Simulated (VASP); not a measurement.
# A VASP study of SrIr2 (r2SCAN): structure first, properties next

Aim: relax SrIr2, then compute properties on the relaxed cell. The steps: full relaxation (r2SCAN), density, ELF and potential (r2SCAN), bands along the symmetry lines (r2SCAN), total and projected DOS (r2SCAN), vibrations at Γ (r2SCAN), volume scan with r2SCAN, fit for r2SCAN and band structure (r2SCAN), changed input. The start is a computed cell from the Materials Project.

Method: r2SCAN; plane waves and PAW (Sr_sv, Ir), in VASP 6.6.1.

Most raw output is cut from this account.

## Step 1: Set-up

Before any relaxation, the start is as follows. The structure is cubic, space group Fd-3m (No. 227). The conventional cell has a = 7.711 Å, b = 7.711 Å, c = 7.711 Å, α = 90.00°, β = 90.00°, γ = 90.00°. Sr has 12 Ir at 3.20 Å and 4 Sr at 3.34 Å nearest. Ir has 6 Ir at 2.73 Å and 6 Sr at 3.20 Å nearest. Farther neighbours are not listed.

Structure file:

```cif
data_structure
_symmetry_space_group_name_H-M 'P 1'
_symmetry_Int_Tables_number 1
_cell_length_a 5.4525
_cell_length_b 5.4525
_cell_length_c 5.4525
_cell_angle_alpha 60.000
_cell_angle_beta 60.000
_cell_angle_gamma 60.000
_cell_volume 114.62
loop_
_atom_site_label
_atom_site_type_symbol
_atom_site_fract_x
_atom_site_fract_y
_atom_site_fract_z
_atom_site_occupancy
Sr1 Sr 0.25000 0.25000 0.25000 1
Sr2 Sr 0.00000 0.00000 0.00000 1
Ir3 Ir 0.62500 0.12500 0.62500 1
Ir4 Ir 0.62500 0.62500 0.12500 1
Ir5 Ir 0.12500 0.62500 0.62500 1
Ir6 Ir 0.62500 0.62500 0.62500 1
```

## Step 2: Full relaxation (r2SCAN)

The start need not lie at this functional's minimum. ISIF = 3 frees volume, shape and positions, and EDIFFG sets the threshold on forces and stress at which the search stops. r2SCAN adds the kinetic-energy density, costs more than a GGA and is run with LASPH.

File INCAR:

```
SYSTEM = SrIr2
PREC = Accurate
ENCUT = 400
EDIFF = 1E-06
NELM = 100
ISMEAR = 1
SIGMA = 0.2
LREAL = .FALSE.
ALGO = Normal
METAGGA = R2SCAN
LASPH = .TRUE.
NBANDS = 34
LORBIT = 11
LWAVE = .FALSE.
LCHARG = .FALSE.
KPAR = 4
IBRION = 2
NSW = 60
ISIF = 3
EDIFFG = -0.01
```

File POSCAR:

```
SrIr2
1.0
    0.0000000000      3.8555160189      3.8555160189
    3.8555160189      0.0000000000      3.8555160189
    3.8555160189      3.8555160189      0.0000000000
Sr Ir
2 4
Direct
    0.2500000000      0.2500000000      0.2500000000
    0.0000000000      0.0000000000      0.0000000000
    0.6250000000      0.1250000000      0.6250000000
    0.6250000000      0.6250000000      0.1250000000
    0.1250000000      0.6250000000      0.6250000000
    0.6250000000      0.6250000000      0.6250000000
```

File KPOINTS:

```
Automatic mesh
0
Gamma
6 6 6
0 0 0
```

Potentials, in the order of the species: Sr_sv and Ir (PBE family, release 64).

Started as:

```sh
> mpirun -np 4 vasp_std
```

It took 1.9 min on 4 MPI ranks of Intel Xeon Platinum 8259CL at 2.50GHz (Skylake/Cascade Lake), shared host; peak memory 0.97 GiB; 6.3 min of CPU time.

The k-mesh is coarse for a metal. The PAW data sets were made with PBE, which is usual practice but a small mismatch for other functionals. The run keeps the 48 symmetry operations of its start, so it cannot find a distortion of lower symmetry.

Little changed from the start: no atom moved by 0.005 Å and no cell edge by 0.1 %.

Numbers from this step:

* electrons: 56
* bands: 34
* irreducible k-points: 16
* symmetry operations: 48
* free energy (TOTEN): -241.7165 eV
* energy at zero smearing: -241.7140 eV
* Fermi energy: 5.921 eV
* pressure: 0.02691 GPa
* metallic: yes
* SCF cycles over all ionic steps: 27

It ends with forces that vanish by symmetry and a pressure of 0.03 GPa.

## Step 3: Density, ELF and potential (r2SCAN)

The relaxed cell gets a fresh self-consistent run, on a basis set for its own volume, to fix the density and to check the remaining stress.

INCAR, as its differences from that of step 2:

```diff
@@ -14,7 +14,5 @@
 LWAVE = .FALSE.
-LCHARG = .FALSE.
-KPAR = 4
-IBRION = 2
-NSW = 60
-ISIF = 3
-EDIFFG = -0.01
+LCHARG = .TRUE.
+ISIF = 2
+LELF = .TRUE.
+LVHAR = .TRUE.
```

POSCAR, as its differences from that of step 2:

```diff
@@ -2,5 +2,5 @@
 1.0
-    0.0000000000      3.8555160189      3.8555160189
-    3.8555160189      0.0000000000      3.8555160189
-    3.8555160189      3.8555160189      0.0000000000
+    0.0000000000      3.8544980170      3.8544980170
+    3.8544980170      0.0000000000      3.8544980170
+    3.8544980170      3.8544980170      0.0000000000
 Sr Ir
```

KPOINTS is that of step 2.

Started as:

```sh
> mpirun -np 4 vasp_std
```

The job ended after 53 s (4 MPI ranks; peak memory 0.6 GiB).

Numbers from this step:

| Property | Result |
| --- | --- |
| SCF cycles | 14 |
| bands | 36 |
| free energy (TOTEN) | -241.7164 eV |
| Fermi energy | 5.922 eV |
| pressure | 0.01468 GPa |

Valence electrons inside each PAW sphere by angular momentum. Sphere charges, by row:

```
atom  s (e)  p (e)  d (e)  tot (e)
 Sr1  2.033  5.878  0.312    8.223
 Sr2  2.033  5.878  0.312    8.223
 Ir3   0.74  0.485  7.027    8.252
 Ir4   0.74  0.485  7.027    8.252
 Ir5   0.74  0.485  7.027    8.252
 Ir6   0.74  0.485  7.027    8.252
```

Electrostatic potential energy in the ac plane of a cell with a along [110], b along [-110] and c along [001] of the cube at fractional y = 0.000, with atoms of Sr and Ir within 0.2 Å of it. With pseudopotentials it is smooth inside the atoms' cores, unlike the true potential.

Ten even steps from '_' (-46 eV) to '@' (2 eV), each cell a mean:
```
@@@@@@@@@@@@@@@@@@@@@@@@@@@@@@@@@@@@@@@@@@@@@@@@@@@@@@@@@@@@@@
@@@@@@@@@@@@@@%%%%@@@@@@@@@@@@@@@@@@@@@@@@@@@@%%@@@@@@@@@@@@@@
@@@@@@@@@@%%########%%@@@@@@@@@@@@@@@@@@@@%%######%%@@@@@@@@@@
@@@@@@@@@@##**++++**##@@@@@@@@@@@@@@@@@@%%##++++++##%%@@@@@@@@
@@@@@@@@%%##++====++##%%@@@@@@@@@@@@@@@@##**==--==**##@@@@@@@@
@@@@@@@@%%##++--==++##%%@@@@@@@@@@@@@@@@##**==--==**##@@@@@@@@
@@@@@@@@%%##**++++**##%%@@@@@@@@@@@@@@@@%%**++++++##%%@@@@@@@@
##%%%%@@@@%%########%%@@@@%%%%####%%%%@@%%%%######%%%%@@%%%%##
++**##%%@@@@@@%%%%@@@@@@%%##**++**##%%@@@@@@%%%%%%@@@@@@%%##**
==++**%%@@@@@@@@@@@@@@@@%%**++====**##%%@@@@@@@@@@@@@@%%##**==
--==**%%@@@@@@@@@@@@@@@@%%**==--==++##%%@@@@@@@@@@@@@@%%##++==
==++##%%@@@@@@@@@@@@@@@@%%##++==++**##@@@@@@@@@@@@@@@@@@##**++
**##%%@@@@@@@@@@@@@@@@@@@@%%##****##%%@@@@@@@@@@@@@@@@@@%%##**
%%%%@@@@@@@@@@@@@@@@@@@@@@@@%%%%%%@@@@@@@@@@@@@@@@@@@@@@@@@@%%
@@@@@@@@@@@@@@@@@@@@@@@@@@@@@@@@@@@@@@@@@@@@@@@@@@@@@@@@@@@@@@
@@@@%%####%%@@@@@@@@%%####%%@@@@@@@@######%%@@@@@@%%######@@@@
@@%%++::::==##@@@@##==::::++%%@@@@**--::::++%%@@%%++::::--**@@
@@**::____..++%%%%++..____::**@@%%==______--##@@##--______==%%
%%**..____..++%%%%++______..**%%%%--______--##@@##::______==%%
@@##--....--##@@@@**--....==##@@%%++::..::++%%@@%%++::..::**%%
@@@@##++++##%%@@@@%%##++++##@@@@@@%%**++**%%@@@@@@%%**++**%%@@
```
Columns run along a (10.9 Å; values clipped at the 3rd and 97th percentile), rows up along c (7.7 Å), edges of the conventional cell, whose origin can differ from the input's. Atoms in or near the plane, at fractional coordinates: Sr at (0.25, 0.75), Sr at (0.75, 0.75), Sr at (0.00, 0.50), Sr at (0.50, 0.50), Ir at (0.38, 0.13), Ir at (0.88, 0.13), Ir at (0.13, 0.13), Ir at (0.62, 0.13).

ELF in the ac plane of a cell with a along [110], b along [-110] and c along [001] of the cube at fractional y = 0.000, with atoms of Sr and Ir within 0.2 Å of it. It is the smooth field of the valence electrons, not physical close to the nuclei.

Ten even steps from '0' (0.01) to '9' (0.81), each cell a mean:
```
4443443223433444444343222343444
4444211121123444444321121123444
4443115775213444443213676312344
4432159999512344443128999731344
4431289779721344442159878951244
2220389779821222221169878951122
1100179999710011110049999940001
6520036786200256641014787410136
9972001221002799984001121000499
8994012222104998897101222111798
7994123443214987897113444311797
9972134444312799995124444421599
9731244444321379851134444431268
3212344444432123211244444442113
1233344444433321123344444443321
3454333343334443444333343333443
4431123333212344442113333311244
4310003443000134420001343100024
4310002442000134420001343100024
3320023443200233331013444310133
3333344444433334333345444443333
```
Columns run along a (10.9 Å), rows up along c (7.7 Å), edges of the conventional cell, whose origin can differ from the input's. Atoms in or near the plane, at fractional coordinates: Sr at (0.25, 0.75), Sr at (0.75, 0.75), Sr at (0.00, 0.50), Sr at (0.50, 0.50), Ir at (0.38, 0.13), Ir at (0.88, 0.13), Ir at (0.13, 0.13), Ir at (0.62, 0.13).

Valence density in the ac plane of a cell with a along [110], b along [-110] and c along [001] of the cube at fractional y = 0.000, with atoms of Sr and Ir within 0.2 Å of it. It is the smooth field of the valence electrons, not physical close to the nuclei.

Ten even steps from '0' (0.1 e/Å³) to '9' (3.3 e/Å³), each cell a mean:
```
0000000000000000000000000000000
0000000000000000000000000000000
1000001221000001000000121000000
0000014664100000000002565200000
0000026996200000000014898410000
0000027996200000000014898410000
0000014664100000000002575200000
1100001221000011100000121000001
5310000000000145520000000000025
9730000000000379851000000000158
9830000000000389961000000000169
8520000000000258741000000000147
3200000000000023310000010000013
0000000000000000000000000000000
0000000000000000000000000000000
0011110000111100001111000111100
0134431001344310024432101234420
1246642112466421135653111356531
1246752112576421135763111367531
0134542002454310124543101345421
0112221001222110012221000122210
```
Columns run along a (10.9 Å), rows up along c (7.7 Å), edges of the conventional cell, whose origin can differ from the input's. Atoms in or near the plane, at fractional coordinates: Sr at (0.25, 0.75), Sr at (0.75, 0.75), Sr at (0.00, 0.50), Sr at (0.50, 0.50), Ir at (0.38, 0.13), Ir at (0.88, 0.13), Ir at (0.13, 0.13), Ir at (0.62, 0.13).

In this run the pressure is 0.01 GPa, small enough to go on.

## Step 4: Bands along the symmetry lines (r2SCAN)

The mesh alone shows little of the dispersion and can miss band extrema, so KPOINTS_OPT adds a path through the symmetry points after the self-consistent cycle.

File INCAR:

```
SYSTEM = SrIr2
PREC = Accurate
ENCUT = 400
EDIFF = 1E-06
NELM = 100
ISMEAR = 1
SIGMA = 0.2
LREAL = .FALSE.
ALGO = Normal
METAGGA = R2SCAN
LASPH = .TRUE.
NBANDS = 44
LORBIT = 11
LWAVE = .FALSE.
LCHARG = .FALSE.
KPAR = 4
```

POSCAR is that of step 3.

KPOINTS is that of step 3.

File KPOINTS_OPT:

```
Line mode
16
Line-mode
Reciprocal
  0.00000000   0.00000000   0.00000000 GAMMA
  0.50000000   0.00000000   0.50000000 X

  0.50000000   0.00000000   0.50000000 X
  0.50000000   0.25000000   0.75000000 W

  0.50000000   0.25000000   0.75000000 W
  0.37500000   0.37500000   0.75000000 K

  0.37500000   0.37500000   0.75000000 K
  0.00000000   0.00000000   0.00000000 GAMMA

  0.00000000   0.00000000   0.00000000 GAMMA
  0.50000000   0.50000000   0.50000000 L

  0.50000000   0.50000000   0.50000000 L
  0.62500000   0.25000000   0.62500000 U

  0.62500000   0.25000000   0.62500000 U
  0.50000000   0.25000000   0.75000000 W

  0.50000000   0.25000000   0.75000000 W
  0.50000000   0.50000000   0.50000000 L

  0.50000000   0.50000000   0.50000000 L
  0.37500000   0.37500000   0.75000000 K

  0.62500000   0.25000000   0.62500000 U
  0.50000000   0.00000000   0.50000000 X
```

Started as:

```sh
> mpirun -np 4 vasp_std
```

The job ended after 5 min (4 MPI ranks; peak memory 1 GiB; 16 min of CPU time).

Spin-orbit coupling is off here; with elements this heavy it splits and shifts levels by tenths of an eV or more.

Numbers from this step:

| Quantity | Value |
| --- | --- |
| bands | 44 |
| pressure | 0.007832 GPa |

Electronic bands along the path, in eV, zero at the Fermi level; # counts the bands kept:

```
          point    #17    #18    #19    #20    #21    #22   #23   #24
              Γ  -0.20  -0.20   1.02   1.02   1.28   1.46  1.46  1.46
0.53 of the way  -0.84  -0.84  -0.27   0.26   0.26   0.50  1.31  2.32
              X  -1.69  -1.69  -0.33  -0.33  -0.16  -0.16  2.09  2.09
0.53 of the way  -1.30  -1.30  -0.56  -0.56   0.09   0.09  1.91  1.91
              W  -0.90  -0.90  -0.83  -0.83   0.33   0.33  1.68  1.68
0.47 of the way  -1.10  -1.00  -0.81  -0.65   0.13   0.39  1.48  2.11
              K  -1.40  -1.18  -0.72  -0.60   0.00   0.35  1.40  2.52
0.53 of the way  -0.52  -0.45  -0.29   0.33   0.62   0.96  1.36  2.40
              Γ  -0.20  -0.20   1.02   1.02   1.28   1.46  1.46  1.46
0.53 of the way  -0.38  -0.32  -0.32   0.24   0.24   1.59  2.22  2.22
              L  -0.46  -0.46  -0.42   0.02   0.02   2.01  2.40  2.75
0.47 of the way  -0.73  -0.58  -0.51  -0.25   0.02   1.33  1.41  2.77
              U  -1.40  -1.18  -0.72  -0.60   0.00   0.35  1.40  2.52
0.47 of the way  -1.14  -1.02  -0.79  -0.64   0.11   0.38  1.46  2.19
              W  -0.90  -0.90  -0.83  -0.83   0.33   0.33  1.68  1.68
0.47 of the way  -0.95  -0.63  -0.60  -0.50   0.04   0.94  1.46  2.45
              L  -0.46  -0.46  -0.42   0.02   0.02   2.01  2.40  2.75
0.47 of the way  -0.73  -0.58  -0.51  -0.25   0.02   1.33  1.41  2.77
              K  -1.40  -1.18  -0.72  -0.60   0.00   0.35  1.40  2.52
      jump to U  -1.40  -1.18  -0.72  -0.60   0.00   0.35  1.40  2.52
0.53 of the way  -1.61  -1.52  -0.47  -0.41  -0.12   0.02  1.88  2.19
              X  -1.69  -1.69  -0.33  -0.33  -0.16  -0.16  2.09  2.09
```

Of the projections kept (Sr, Ir), the largest for each band there; the rest of the weight can lie on other orbitals:

```
point      #17      #18      #19      #20      #21      #22      #23      #24
    Γ  Ir 0.98  Ir 0.98  Sr 0.51  Sr 0.51  Ir 0.99  Ir 0.68  Ir 0.68  Ir 0.68
    X  Ir 0.94  Ir 0.94  Ir 0.99  Ir 0.99  Ir 0.99  Ir 0.99  Ir 0.72  Ir 0.72
    W  Ir 0.98  Ir 0.98  Ir 0.95  Ir 0.95  Ir 1.00  Ir 1.00  Ir 0.93  Ir 0.93
    K  Ir 0.97  Ir 0.95  Ir 0.98  Ir 0.97  Ir 1.00  Ir 1.00  Ir 0.95  Ir 0.73
    Γ  Ir 0.98  Ir 0.98  Sr 0.51  Sr 0.51  Ir 0.99  Ir 0.68  Ir 0.68  Ir 0.68
    L  Ir 0.99  Ir 0.99  Ir 1.00  Ir 1.00  Ir 1.00  Ir 0.88  Ir 1.00  Ir 0.62
```

There is no gap at this level.

## Step 5: Total and projected DOS (r2SCAN)

A density of states needs more k-points than a total energy; ISMEAR = -5 takes tetrahedra, and LORBIT projects the states on the PAW spheres. The mesh is finer than in the run before.

INCAR, as its differences from that of step 4:

```diff
@@ -5,3 +5,3 @@
 NELM = 100
-ISMEAR = 1
+ISMEAR = -5
 SIGMA = 0.2
@@ -16 +16,2 @@
 KPAR = 4
+NEDOS = 2001
```

POSCAR is that of step 4.

File KPOINTS:

```
Automatic mesh
0
Gamma
9 9 9
0 0 0
```

Started as:

```sh
> mpirun -np 4 vasp_std
```

It took 2.1 min on 4 MPI ranks; peak memory 1.1 GiB; 6.7 min of CPU time.

The DOS at the Fermi level is high for the number of transition-metal atoms. It is one value on this mesh and may be a narrow spike; if it stands, a magnetic instability is possible, which a run without spin can't show. With tetrahedra the forces and stress of a metal are not exact derivatives of the energy.

Numbers from this step:

| Item | Value |
| --- | --- |
| SCF cycles | 15 |
| irreducible k-points | 35 |
| free energy (TOTEN) | -241.7038 eV |
| Fermi energy | 5.935 eV |
| pressure | 0.06015 GPa |
| DOS at the Fermi level | 10.69 states/eV/cell |

The density of states has structure finer than the step of the table below, so its rows give means over 0.5 eV, whole bins alone (the curve runs from -12.0 to 2.36 eV). Peaks (eV: height): total -3.67: 10.0, -3.37: 11.4, -3.00: 12.5, -0.51: 13.9; Ir d -3.37: 8.76, -3.00: 9.06, -0.51: 12.0, 0.02: 7.99; Ir p -2.62: 0.558, -2.24: 0.683, -1.79: 0.569, 1.38: 1.29; Ir s -6.99: 0.688, -5.18: 0.987, -4.05: 0.69, -2.24: 0.586; Sr d -3.00: 0.227, -1.19: 0.192, -0.58: 0.193, 1.38: 0.369.

States under -12.0 eV and over 2.4 eV are left out. Density of states against energy, zero at the Fermi level; means over each step; values in states/eV/cell:

```
energy (eV)   total     Ir d     Ir p    Ir s     Sr d     Sr p
       -9.0       0        0        0       0        0        0
       -8.5  0.0271  0.00662   1.6e-4  0.0153        0   7.6e-5
       -8.0   0.320   0.0829  0.00715   0.173   2.8e-5  0.00231
       -7.5   0.647    0.185   0.0277   0.326   8.8e-4  0.00808
       -7.0    1.27    0.408   0.0754   0.586  0.00371   0.0200
       -6.5    1.20    0.390   0.0936   0.524  0.00628   0.0189
       -6.0   0.535    0.174   0.0478   0.225  0.00408  0.00800
       -5.5    1.04    0.461   0.0692   0.317   0.0158  0.00910
       -5.0    4.42     2.55    0.184   0.880   0.0588   0.0264
       -4.5    4.56     3.09    0.142   0.480   0.0474   0.0298
       -4.0    6.76     4.62    0.288   0.528   0.0677   0.0725
       -3.5    9.13     6.86    0.302   0.292    0.123   0.0842
       -3.0    8.52     6.14    0.380   0.341    0.142    0.125
       -2.5    7.54     5.24    0.489   0.307    0.146    0.106
       -2.0    7.70     5.32    0.534   0.271    0.161    0.104
       -1.5    6.97     4.85    0.483   0.226    0.167   0.0943
       -1.0    6.91     5.20    0.339   0.203    0.138   0.0769
       -0.5    9.93     8.38    0.321   0.104    0.135   0.0365
        0.0    5.14     4.37    0.267  0.0412   0.0506  0.00799
        0.5    2.21     1.65    0.241  0.0197   0.0466  0.00796
        1.0    2.47     1.44    0.401  0.0370    0.106   0.0218
        1.5    4.13     2.07    0.750  0.0723    0.227   0.0457
        2.0    1.48    0.513    0.309  0.0228    0.130   0.0395
```

The finer mesh and the other smearing move the Fermi level by +0.01 eV from the 6×6×6 run, a small shift, which tests the Fermi level alone. Of the states within 0.3 eV of the Fermi level, the largest shares in the PAW spheres are Ir d 84 % and Ir p 6 %. The rest lies in smaller channels or between the spheres.

## Step 6: Vibrations at Γ (r2SCAN)

Zone-centre modes test whether the atoms sit at a minimum within this cell. IBRION = 6 takes the force constants from differences of forces between displaced cells, so the forces must be tight.

File INCAR:

```
SYSTEM = SrIr2
PREC = Accurate
ENCUT = 400
EDIFF = 1E-08
NELM = 100
ISMEAR = 1
SIGMA = 0.2
LREAL = .FALSE.
ALGO = Normal
METAGGA = R2SCAN
LASPH = .TRUE.
NBANDS = 34
LORBIT = 11
LWAVE = .FALSE.
LCHARG = .FALSE.
KPAR = 4
IBRION = 6
NFREE = 2
POTIM = 0.015
ISIF = 2
NSW = 1
```

POSCAR is that of step 5.

File KPOINTS:

```
Automatic mesh
0
Gamma
7 7 7
0 0 0
```

Started as:

```sh
> mpirun -np 4 vasp_std
```

The job ended after 11 min (4 MPI ranks; peak memory 2 GiB; 35 min of CPU time).

The last energy, forces, stress and levels in OUTCAR belong to the last displaced cell, not to the cell of POSCAR.

Numbers from this step:

```
bands                     : 34
irreducible k-points      : 20
pressure of the cell      : 0.06696 GPa
largest force of the cell : 0 eV/Å
```

The modes at Γ (shares of kinetic energy by element, %) (negative means imaginary):

```
mode  frequency (cm⁻¹)  symmetry  Sr %  Ir %
   1             -28.8       T1u     9    91
   2             -28.8       T1u     9    91
   3             -28.8       T1u     9    91
   4               0.1  acoustic    18    82
   5               0.1  acoustic    18    82
   6               0.1  acoustic    18    82
   7              52.6        Eu     0   100
   8              52.6        Eu     0   100
   9              97.9       T2u     0   100
  10              97.9       T2u     0   100
  11              97.9       T2u     0   100
  12             153.7       T1u    73    27
  13             153.7       T1u    73    27
  14             153.7       T1u    73    27
  15             167.5       T2g   100     0
  16             167.5       T2g   100     0
  17             167.5       T2g   100     0
  18             188.5       A2u     0   100
```

Displacements in mode 2 (-28.8 cm⁻¹), the largest set to 1:
```
Sr1 -0.53  0.35  0.20
Sr2 -0.53  0.35  0.20
Ir3  0.28 -0.44  0.91
Ir4 -0.05  0.72 -0.25
Ir5  0.71 -0.87 -1.00
Ir6 -0.47  0.29  0.16
```

Displacements in mode 18 (188.5 cm⁻¹), the largest set to 1:
```
Sr1  0.00  0.00  0.00
Sr2  0.00  0.00  0.00
Ir3  1.00 -1.00  1.00
Ir4  1.00  1.00 -1.00
Ir5 -1.00  1.00  1.00
Ir6 -1.00 -1.00 -1.00
```

The three acoustic modes lie within 0.1 cm⁻¹ of zero, but 3 optical modes are imaginary, so the cell is a saddle point and not a minimum. By the characters of their eigenvectors the optical modes sort into (cm⁻¹) Raman active: T2g 167; infrared active: T1u 29i, T1u 154; silent: Eu 53, T2u 98, A2u 189. With a centre of inversion no mode is active in both.

## Step 7: Volume scan with r2SCAN

An equation of state needs energies on both sides of the minimum, all on one mesh and cutoff.

INCAR, as its differences from that of step 6:

```diff
@@ -3,3 +3,3 @@
 ENCUT = 400
-EDIFF = 1E-08
+EDIFF = 1E-06
 NELM = 100
@@ -16,6 +16,2 @@
 KPAR = 4
-IBRION = 6
-NFREE = 2
-POTIM = 0.015
 ISIF = 2
-NSW = 1
```

POSCAR, as its differences from that of step 6:

```diff
@@ -2,5 +2,5 @@
 1.0
-    0.0000000000      3.8544980170      3.8544980170
-    3.8544980170      0.0000000000      3.8544980170
-    3.8544980170      3.8544980170      0.0000000000
+    0.0000000000      3.7758127135      3.7758127135
+    3.7758127135      0.0000000000      3.7758127135
+    3.7758127135      3.7758127135      0.0000000000
 Sr Ir
```

File KPOINTS:

```
Automatic mesh
0
Gamma
6 6 6
0 0 0
```

Started as:

```sh
> mpirun -np 4 vasp_std
```

It took 45 s on 4 MPI ranks; peak memory 0.92 GiB; 2.9 min of CPU time.

The scan keeps the cell's shape and the fractional positions fixed.

Numbers from this step:

* SCF cycles: 14
* irreducible k-points: 16
* free energy (TOTEN): -241.4802 eV
* energy at zero smearing: -241.4777 eV
* Fermi energy: 6.583 eV
* pressure: 11.63 GPa

The pressure here is 11.63 GPa.

(Continued in part 2 of 2.)

[Lines on the potential files, build, host, timing and source positions are cut from VASP's logs without a mark.]

[Logs are printed without paths, hosts, clocks, repeated set-up lines and the standing remarks that a program may print on its own settings, such as how far it seeks lower states.]

[Hosts, paths, dates, database ids (printed as entryN), source tags and the programs' standing remarks are cut or masked in the printed files.]

[A measured line is paired with the nearest computed mode of its activity, which favours agreement.]

[In band tables of VASP the shares of atoms and orbitals are scaled to a sum of 1 inside the atoms' spheres.]
